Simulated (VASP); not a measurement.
```yaml
crystal:
  lattice:
    - [0.00000, 2.68090, 2.68090]
    - [2.68090, 0.00000, 2.68090]
    - [2.68090, 2.68090, 0.00000]
  atoms:
    - { symbol: Ce, position: [0.00000, 0.00000, 0.00000] }
    - { symbol: O, position: [0.25000, 0.25000, 0.25000] }
    - { symbol: O, position: [0.75000, 0.75000, 0.75000] }
```

Calculation: LDA (Ceperley-Alder, Perdew-Zunger), VASP's LDA PAW potentials (set 64) (plane waves; VASP). Run with 600 eV cut-off, 10×10×10 Γ-centred mesh, Gaussian smearing of 0.050 eV, potentials Ce O.

Stress in GPa, positive for a compressed cell; the cube axes lie along x, y and z, and the ions stay on their sites.

```csv
strain,σxx,σyy,σzz
none,0.03,0.03,0.03
εzz = +0.5 %,-0.60,-0.60,-1.85
εzz = -0.5 %,0.59,0.59,1.86
εzz = +1.0 %,-1.17,-1.17,-3.66
εzz = -1.0 %,1.24,1.24,3.79
εzz = +1.5 %,-1.79,-1.79,-5.50
εzz = -1.5 %,1.90,1.90,5.76
εzz = +2.0 %,-2.42,-2.42,-7.32
εzz = -2.0 %,2.59,2.59,7.77
```

Task: Fit C11 and C12 to these rows, and predict the stress for εzz = -3.0 %.

Result: Least squares on Δσ_i = −C11 ε_i − C12 (ε_j + ε_k) over all components shown gives C11 = 376 GPa and C12 = 124 GPa, and so σxx, σyy, σzz = 3.74, 3.74, 11.30 GPa. The run gave 3.97, 3.97, 11.84 GPa; the difference holds the non-linear terms and numerical noise.

Left out are shears, moved atoms, failed runs and, from the fit, strains over 2.5 %.

The compound is CeO2 in the fluorite structure. The run is not spin-polarised, so no magnetic state was tried.
